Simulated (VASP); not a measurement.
# Nb₃Au₆C: nudged elastic band

Nb₃Au₆C, defect, 10 atoms in the cell. PBE, nudged elastic band; PAW potentials Au, Nb_sv, C (PBE set).

Path: an interstitial C atom hops to the next site of its kind; Moving images: 3; Length of the hop (Å): 0.768.

## Input

INCAR.step1:
```
SYSTEM = Nb3Au6C
PREC     = Normal         ! precision mode
ENCUT    = 400            ! plane-wave cutoff, eV
EDIFF    = 1E-6           ! SCF threshold, eV
ISMEAR   = 1              ! smearing method
SIGMA    = 0.1            ! smearing width, eV
LREAL    = .False.        ! projectors in reciprocal space
LASPH    = .True.         ! aspherical terms in the spheres
NELM     = 100            ! most SCF steps
ALGO     = Normal         ! electronic algorithm
LWAVE    = .False.        ! write WAVECAR
LCHARG   = .False.        ! write CHGCAR
IBRION   = 2              ! ionic algorithm
NSW      = 100            ! ionic steps
ISIF     = 2              ! what is computed and relaxed
EDIFFG   = -0.02          ! ionic threshold
POTIM    = 0.5            ! step
KPAR     = 6             
```

INCAR.step3, as INCAR.step1 but for:
```
- IBRION = 2
- ISIF = 2
- EDIFFG = -0.02
- POTIM = 0.5
- KPAR = 6
+ IBRION = 1
+ POTIM = 0.3
+ EDIFFG = -0.05
+ SPRING = -5
+ IMAGES = 3
+ KPAR = 2
```

KPOINTS:
```
k-points
0
Gamma
  5 5 3
```

00/POSCAR:
```
Nb3Au6C
1.0
    4.6100000000      0.0000000000      0.0000000000
   -2.3050000000      3.9923771114      0.0000000000
    0.0000000000      0.0000000000      8.1600000000
Au Nb C
6 3 1
Direct
    0.6506980428      0.3371988129      0.1772958838
    0.6676923823      0.3458811613      0.5000000000
    0.6506980428      0.3371988129      0.8227041162
    0.3493019572      0.6865007702      0.1772958838
    0.3323076177      0.6781887791      0.5000000000
    0.3493019572      0.6865007702      0.8227041162
    0.0000000000      0.9488697266      0.0000000000
    0.0000000000      0.0081488761      0.3418403413
    0.0000000000      0.0081488761      0.6581596587
    0.0000000000      0.3800300812      0.0000000000
```

01/POSCAR:
```
Nb3Au6C
1.0
    4.6100000000      0.0000000000      0.0000000000
   -2.3050000000      3.9923771114      0.0000000000
    0.0000000000      0.0000000000      8.1600000000
Au Nb C
6 3 1
Direct
    0.6506975483      0.3271060914      0.1772957135
    0.6676924914      0.3356986021      0.5000000000
    0.6506975483      0.3271060914      0.8227042865
    0.3493024517      0.6764085432      0.1772957135
    0.3323075086      0.6680061108      0.5000000000
    0.3493024517      0.6764085432      0.8227042865
    0.0000000000      0.9702669727      0.0000000000
    0.0000000000     -0.0000915895      0.3418404365
    0.0000000000     -0.0000915895      0.6581595635
    0.0000000000      0.4358488910      0.0000000000
```

02/POSCAR:
```
Nb3Au6C
1.0
    4.6100000000      0.0000000000      0.0000000000
   -2.3050000000      3.9923771114      0.0000000000
    0.0000000000      0.0000000000      8.1600000000
Au Nb C
6 3 1
Direct
    0.6506970538      0.3170133699      0.1772955432
    0.6676926006      0.3255160429      0.5000000000
    0.6506970538      0.3170133699      0.8227044568
    0.3493029462      0.6663163162      0.1772955432
    0.3323073994      0.6578234424      0.5000000000
    0.3493029462      0.6663163162      0.8227044568
    0.0000000000      0.9916642188      0.0000000000
    0.0000000000     -0.0083320551      0.3418405318
    0.0000000000     -0.0083320551      0.6581594682
    0.0000000000      0.4916677007      0.0000000000
```

03/POSCAR:
```
Nb3Au6C
1.0
    4.6100000000      0.0000000000      0.0000000000
   -2.3050000000      3.9923771114      0.0000000000
    0.0000000000      0.0000000000      8.1600000000
Au Nb C
6 3 1
Direct
    0.6506965593      0.3069206484      0.1772953729
    0.6676927097      0.3153334837      0.5000000000
    0.6506965593      0.3069206484      0.8227046271
    0.3493034407      0.6562240892      0.1772953729
    0.3323072903      0.6476407741      0.5000000000
    0.3493034407      0.6562240892      0.8227046271
    0.0000000000      1.0130614648      0.0000000000
    0.0000000000     -0.0165725208      0.3418406270
    0.0000000000     -0.0165725208      0.6581593730
    0.0000000000      0.5474865105      0.0000000000
```

04/POSCAR:
```
Nb3Au6C
1.0
    4.6100000000      0.0000000000      0.0000000000
   -2.3050000000      3.9923771114      0.0000000000
    0.0000000000      0.0000000000      8.1600000000
Au Nb C
6 3 1
Direct
    0.6506960648      0.2968279269      0.1772952026
    0.6676928188      0.3051509244      0.5000000000
    0.6506960648      0.2968279269      0.8227047974
    0.3493039352      0.6461318622      0.1772952026
    0.3323071812      0.6374581057      0.5000000000
    0.3493039352      0.6461318622      0.8227047974
    0.0000000000      1.0344587109      0.0000000000
    0.0000000000     -0.0248129864      0.3418407222
    0.0000000000     -0.0248129864      0.6581592778
    0.0000000000      0.6033053202      0.0000000000
```

POSCAR.step1:
```
Nb3Au6C
1.0
    4.6100000000      0.0000000000      0.0000000000
   -2.3050000000      3.9923771114      0.0000000000
    0.0000000000      0.0000000000      8.1600000000
Au Nb C
6 3 1
Direct
    0.6666666667      0.3333333333      0.1666666667
    0.6666666667      0.3333333333      0.5000000000
    0.6666666667      0.3333333333      0.8333333333
    0.3333333333      0.6666666667      0.1666666667
    0.3333333333      0.6666666667      0.5000000000
    0.3333333333      0.6666666667      0.8333333333
    0.0000000000      0.0000000000      0.0000000000
    0.0000000000      0.0000000000      0.3333333333
    0.0000000000      0.0000000000      0.6666666667
    0.0000000000      0.4166666667      0.0000000000
```

POSCAR.step2:
```
Nb3Au6C
1.0
    4.6100000000      0.0000000000      0.0000000000
   -2.3050000000      3.9923771114      0.0000000000
    0.0000000000      0.0000000000      8.1600000000
Au Nb C
6 3 1
Direct
    0.6666666667      0.3333333333      0.1666666667
    0.6666666667      0.3333333333      0.5000000000
    0.6666666667      0.3333333333      0.8333333333
    0.3333333333      0.6666666667      0.1666666667
    0.3333333333      0.6666666667      0.5000000000
    0.3333333333      0.6666666667      0.8333333333
    0.0000000000      0.0000000000      0.0000000000
    0.0000000000      0.0000000000      0.3333333333
    0.0000000000      0.0000000000      0.6666666667
    0.0000000000      0.5833333333      0.0000000000
```

Commands (each step's output is kept before the next begins):
```
cat potpaw_PBE.64/Au/POTCAR potpaw_PBE.64/Nb_sv/POTCAR potpaw_PBE.64/C/POTCAR > POTCAR
cp INCAR.step1 INCAR
cp POSCAR.step1 POSCAR
mpirun -np 6 vasp_std > vasp.out
cp POSCAR.step2 POSCAR
mpirun -np 6 vasp_std > vasp.out
# 00 and 04 hold the relaxed ends, the second shifted as a whole so that the mean position stays; the images between are interpolated (pair-distance (IDPP))
cp INCAR.step3 INCAR
mpirun -np 6 vasp_std > vasp.out
```

## Result

- Barrier (eV): 0.382
- Barrier of the reverse step (eV): 0.382
- Energy of the second end over the first (eV): 0.000
- Top of the path (share of its length): 0.50
- Length of the path (Å): 1.41
- Steps of the band: 8
- Ionic steps, all stages: 48
- Electronic steps, all stages: 516

Energy along the relaxed band:

| Image | Distance along the path (Å) | Energy above the first end (eV) | Slope along the path (eV/Å) | Largest force across the path (eV/Å) |
|---|---|---|---|---|
| 0 | 0.000 | 0.000 | relaxed end |  |
| 1 | 0.353 | 0.145 | 0.826 | 0.023 |
| 2 | 0.706 | 0.382 | -0.000 | 0.010 |
| 3 | 1.060 | 0.145 | -0.827 | 0.022 |
| 4 | 1.413 | -0.000 | relaxed end |  |

The two ends have the same energy within 0.01 eV.

Limits: the cell holds 10 atoms, so the vacancy or interstitial meets its own images and the barrier isn't that of a lone defect.

VASP 6.6.1 took 751 s on 6 cores (Intel Xeon Platinum 8259CL @ 2.50GHz (Skylake/Cascade Lake)), a shared host.
